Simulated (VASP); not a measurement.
Si (a cell with a defect): single point with PBE

Si (a cell with a defect):

```
CELL_PARAMETERS angstrom
0.00000 5.43000 5.43000
5.43000 0.00000 5.43000
5.43000 5.43000 0.00000
ATOMIC_POSITIONS crystal
Si 0.99866 0.00045 0.00042
Si 0.12811 0.12208 0.12173
Si 0.00214 0.99356 0.50215
Si 0.12796 0.12184 0.62813
Si 0.00255 0.50255 0.99236
Si 0.12805 0.62810 0.12164
Si 0.00190 0.50189 0.50189
Si 0.12544 0.62499 0.62385
Si 0.50049 0.00048 0.00044
Si 0.62492 0.12500 0.12520
Si 0.50033 0.00032 0.49901
Si 0.62203 0.12188 0.62815
Si 0.50043 0.49876 0.00038
Si 0.62217 0.62812 0.12167
Si 0.49402 0.50199 0.50199
Si 0.62191 0.62798 0.62811
Si 0.87546 0.37501 0.37379
```

- Program: VASP 6.6.1
- Task: single point
- Functional: PBE
- Potentials or basis: VASP PAW PBE potentials, release 64 (Si)
- Cutoff: 520 eV
- k mesh: 2 × 2 × 2
- Occupations: gaussian, width 0.02 eV
- Spin: no spin polarisation
- Dipole correction: no
- Further INCAR settings: LREAL = Auto; ALGO = Normal; EDIFF = 1e-06; NBANDS = 48

```yaml
Pressure: 5.3 GPa
Largest_force: 0.019 eV/Å
Band_gap_on_the_k_mesh: zero (band 34 reaches 6.93 eV, above the bottom of band 35 at 6.67 eV)
```

Forces on the atoms (eV/Å):
```
Si   0.009 -0.003 -0.007
Si   0.012 -0.001  0.000
Si  -0.007 -0.006  0.004
Si  -0.003 -0.013  0.003
Si   0.008  0.011 -0.013
Si   0.000  0.001 -0.011
Si   0.001  0.003  0.011
Si   0.003  0.002 -0.001
Si   0.008  0.007  0.003
Si   0.000  0.000  0.000
Si  -0.007 -0.009  0.010
Si  -0.004 -0.003  0.012
Si  -0.003  0.009 -0.009
Si  -0.001  0.011 -0.002
Si  -0.002 -0.009 -0.002
Si  -0.014 -0.002  0.003
Si   0.000  0.001 -0.001
```

Levels at points of the mesh, in eV from the Fermi level:
| k point | band 30 | band 31 | band 32 | band 33 | band 34 | band 35 | band 36 | band 37 | band 38 | band 39 |
| --- | --- | --- | --- | --- | --- | --- | --- | --- | --- | --- |
| (0.00, 0.00, 0.00) | -1.76 | -0.83 | -0.83 | -0.83 | -0.25 | -0.25 | -0.24 | 0.08 | 0.08 | 0.40 |
| (0.50, 0.00, 0.00) | -1.59 | -1.58 | -1.44 | -1.44 | -0.35 | 0.52 | 0.53 | 0.89 | 0.89 | 1.28 |
| (0.00, 0.50, 0.00) | -1.59 | -1.58 | -1.44 | -1.44 | -0.35 | 0.52 | 0.53 | 0.89 | 0.89 | 1.28 |
| (0.00, 0.00, 0.50) | -1.59 | -1.58 | -1.44 | -1.44 | -0.35 | 0.53 | 0.53 | 0.89 | 0.89 | 1.28 |
| (0.50, 0.50, 0.50) | -1.59 | -1.58 | -1.44 | -1.44 | -0.35 | 0.52 | 0.53 | 0.89 | 0.89 | 1.28 |
| (0.50, 0.50, 0.00) | -2.03 | -2.03 | -1.90 | -1.00 | 0.01 | 0.71 | 1.01 | 1.02 | 1.14 | 1.89 |
| (0.00, 0.50, 0.50) | -2.03 | -2.03 | -1.90 | -1.00 | 0.01 | 0.71 | 1.01 | 1.02 | 1.14 | 1.89 |
| (0.50, 0.00, 0.50) | -2.03 | -2.03 | -1.90 | -1.00 | 0.01 | 0.71 | 1.01 | 1.02 | 1.14 | 1.89 |

It took 3.9 min on 1 thread of AMD EPYC 9R45 (Zen 5), with other jobs on the host, peak memory 0.42 GiB.

Caveat: the k points lie up to 0.50 Å⁻¹ apart.
